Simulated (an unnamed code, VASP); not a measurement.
# Cross-check of Ba4Ca4Al18Si21O77 (glassy 55SiO2-24Al2O3-11BaO-11CaO (mol %)) between VASP and the unnamed code, part 2 of 2

Aim: how closely do two programs agree when they are given the same cell, functional and k mesh? Of the first pair: The structure shown is the start of the unnamed-code relaxation below; VASP solves that cell, so the two are compared at the walk's first step.

VASP 6.6.1 and the unnamed code.

So far. Step 4 (Side by side): The forces differ by 28 meV/Å r.m.s., which is 2.3 % of the r.m.s. force of 1.205 eV/Å (both taken over all components). Step 5 (unnamed code: relaxation, PBE): This is the run of step 2 again, met here at its other cell.

### Step 6. VASP: single point, PBE, relaxed cell, pair 2

Level of this step: PBE; plane waves and PAW (Si, Al, Ba_sv, Ca_sv, O) (VASP).

The same cell, functional, mesh and smearing now go to VASP, with its own data sets.

Input file INCAR:

```
SYSTEM = Ba4Ca4Al18Si21O77
PREC = Accurate
ENCUT = 600
EDIFF = 1E-06
NELM = 120
ISMEAR = 0
SIGMA = 0.05
LREAL = Auto
ALGO = Normal
GGA = PE
NBANDS = 432
LORBIT = 11
LWAVE = .FALSE.
LCHARG = .FALSE.
ISIF = 2
LASPH = .TRUE.
GGA_COMPAT = .FALSE.
EFERMI = MIDGAP
NCORE = 4
```

Input file POSCAR:

```
Ba4Ca4Al18Si21O77
1.0
   11.7356890000      0.0948900000      0.0519360000
    0.0948900000     12.0080790000     -0.0408880000
    0.0519360000     -0.0408880000     11.8743310000
Si Al Ba Ca O
21 18 4 4 77
Direct
    0.4846700000      0.7650700000      0.8946700000
    0.3345300000      0.3413000000      0.8379000000
    0.2194800000      0.3396600000      0.1880900000
    0.4350000000      0.1478300000      0.3852100000
    0.0410400000      0.4500000000      0.0278200000
    0.3521800000      0.9934700000      0.8308400000
    0.7470400000      0.9985500000      0.9039500000
    0.5046400000      0.5135800000      0.5236700000
    0.3132100000      0.7953600000      0.4940600000
    0.4231900000      0.9524400000      0.2185900000
    0.0063100000      0.1047400000      0.4944000000
    0.6760200000      0.9302600000      0.3136600000
    0.2534800000      0.7486400000      0.1633500000
    0.7595600000      0.2014100000      0.7328800000
    0.5137800000      0.0803300000      0.0045600000
    0.0932600000      0.1362200000      0.1708900000
    0.5403200000      0.3554500000      0.7028000000
    0.0110200000      0.8018400000      0.2817300000
    0.7389300000      0.6054500000      0.5623700000
    0.1240200000      0.7089600000      0.6751800000
    0.8031800000      0.6854600000      0.3318200000
    0.1785600000      0.4566700000      0.6642300000
    0.4851000000      0.2737200000      0.1669000000
    0.2091900000      0.0151100000      0.3688100000
    0.4672500000      0.9714500000      0.5976500000
    0.4243400000      0.6204800000      0.3034200000
    0.9035600000      0.0203100000      0.2478100000
    0.7170800000      0.9963600000      0.5692400000
    0.0036000000      0.2842600000      0.8026100000
    0.3179200000      0.3899600000      0.4135900000
[... 88 atom lines left out ...]
    0.3606300000      0.0461800000      0.3135800000
    0.7502300000      0.1314000000      0.6157300000
    0.4428300000      0.0180900000      0.1041600000
    0.3474000000      0.2470800000      0.4255100000
    0.9501900000      0.8867100000      0.1895400000
    0.2881000000      0.4627400000      0.7706100000
```

Input file KPOINTS:

```
Automatic mesh
0
Gamma
1 1 1
0 0 0
```

PAW data sets: Si, Al, Ba_sv, Ca_sv and O (PBE family, release 64).

The run is started by

```sh
$ mpirun -np 16 vasp_gam
```

Output:

```text
[... set-up lines as in an earlier step ...]
 entering main loop
       N       E                     dE             d eps       ncg     rms          rms(c)
DAV:   1     0.715772941049E+04    0.71577E+04   -0.42791E+05   872   0.174E+03
DAV:   2    -0.364744844664E+03   -0.75225E+04   -0.72480E+04  1080   0.408E+02
DAV:   3    -0.104241074349E+04   -0.67767E+03   -0.67295E+03  1016   0.133E+02
DAV:   4    -0.106443252035E+04   -0.22022E+02   -0.21935E+02  1088   0.225E+01
[...]
DAV:  17    -0.931581960143E+03    0.27980E-05   -0.55602E-05  1120   0.169E-02    0.844E-03
DAV:  18    -0.931581960781E+03   -0.63847E-06   -0.10946E-05  1000   0.583E-03    0.598E-03
DAV:  19    -0.931581960476E+03    0.30539E-06   -0.13415E-06   672   0.386E-03
   1 F= -.93158196E+03 E0= -.93158196E+03  d E =0.000000E+00
```

Parts of OUTCAR (step 6):

```text
  Total       -0.3539017     -0.0159043      0.3986102      0.0825074     -0.0962752      0.3939641
  in kB       -0.3388779     -0.0152291      0.3816885      0.0790048     -0.0921881      0.3772397
  external PRESSURE =       0.0091938 kB  Pullay stress =       0.0000000 kB

 POSITION                                       TOTAL-FORCE (eV/Angst)
 -----------------------------------------------------------------------------------
      5.80700      9.19643     10.61750        -0.058373      0.020629      0.005626
      4.00184      4.09584      9.95292        -0.042492     -0.024077     -0.087231
      2.61775      4.09180      2.23095        -0.007447      0.058637     -0.016182
[...]
0.11188     10.05539      4.85335        -0.029998      0.034902      0.089360
     11.11252      5.43245      1.53036         0.023505      0.036526      0.068693
      6.23570      2.39431      3.55702         0.005193      0.031422     -0.071429
      2.57885      0.04391     10.19254        -0.035010      0.013770      0.011559
      4.34708      0.31830      8.29691         0.030849     -0.001714     -0.043013
      2.90332     10.72323      5.14062        -0.007395      0.047387     -0.004475
     11.74432      4.36520     11.12899         0.031832     -0.015297     -0.076120
      2.55548      8.99162      0.41266        -0.046282     -0.014988     -0.074232
      3.98034      3.29076      1.92868         0.064583     -0.025204     -0.001508
     11.18407      2.76127      6.16834         0.042767      0.033205      0.039809
[...]
-----------------------------------------------------------------------------------
    total drift:                               -0.011040     -0.004961     -0.011910

  FREE ENERGIE OF THE ION-ELECTRON SYSTEM (eV)
  ---------------------------------------------------
  free  energy   TOTEN  =      -931.5819604758 eV

  energy  without entropy=     -931.5819604758  energy(sigma->0) =     -931.58196048

[... 1 part as in an earlier step ...]

[... 2 further parts left out ...]
[key lines of the parts left out:]
E-fermi :   4.1638
```

The run ends at a pressure of 0.00 GPa, with forces up to 0.15 eV/Å.

### Step 7. Differences

What differs besides the data sets and the points named for the pairs above, as far as they apply: the cutoff is 420 eV in the unnamed code and 600 eV in VASP (PREC = Accurate, projectors in real space). Total energies have different zeros and are not compared.

The two programs side by side:

```csv
quantity,unnamed code,VASP,difference
pressure (GPa),-0.02,0.00,-0.02
gap on the k mesh (eV),3.890,3.870,+0.020
```

Forces on 7 of the 124 atoms, those with the largest forces and the largest differences (eV/Å; atoms numbered as in POSCAR):

| atom | unnamed code x, y, z | VASP x, y, z |
| --- | --- | --- |
| Ba41 | -0.009, 0.027, -0.006 | 0.056, 0.143, 0.022 |
| Ba42 | 0.002, 0.007, -0.023 | -0.079, 0.001, -0.102 |
| Ba43 | -0.005, 0.003, -0.003 | 0.111, -0.046, 0.072 |
| O55 | 0.009, 0.003, 0.011 | -0.099, -0.084, -0.008 |
| O69 | -0.005, 0.000, 0.002 | -0.040, 0.096, 0.011 |
| O77 | 0.007, 0.003, -0.010 | -0.017, 0.106, -0.073 |
| O78 | -0.007, 0.010, 0.015 | -0.030, 0.035, 0.089 |

The forces differ by 29 meV/Å r.m.s., where the r.m.s. force is 0.011 eV/Å in the unnamed code and 0.033 eV/Å in VASP: the atoms lie near their places of rest in the unnamed code, so a percentage would say little (all taken over all components). A gap on the mesh is an upper bound, since the band edges may lie between its points.

### Step 8. What came out

| Item | Value |
| --- | --- |
| r.m.s. force difference (single point, PBE, start cell, pair 1) | 2.3 % of the r.m.s. force |
| r.m.s. force difference (single point, PBE, relaxed cell, pair 2) | 29 meV/Å |

The r.m.s. force difference is 29 meV/Å (single point, PBE, relaxed cell, pair 2), beyond the 12 meV/Å picked in this series as the mark of a large difference. What causes the difference of the single point, PBE, relaxed cell, pair 2 pair stays open here. How closely two codes agree says nothing of how well the functional describes the real material.

[Lines on the potential files, build, host, timing and source positions are cut from VASP's logs without a mark.]

[Logs are printed without paths, hosts, clocks, repeated set-up lines and the standing remarks that a program may print on its own settings, such as how far it seeks lower states.]

[Hosts, paths, dates, database ids (printed as entryN), source tags and the programs' standing remarks are cut or masked in the printed files.]

[VASP runs that did not converge can be left out without a line of their own.]
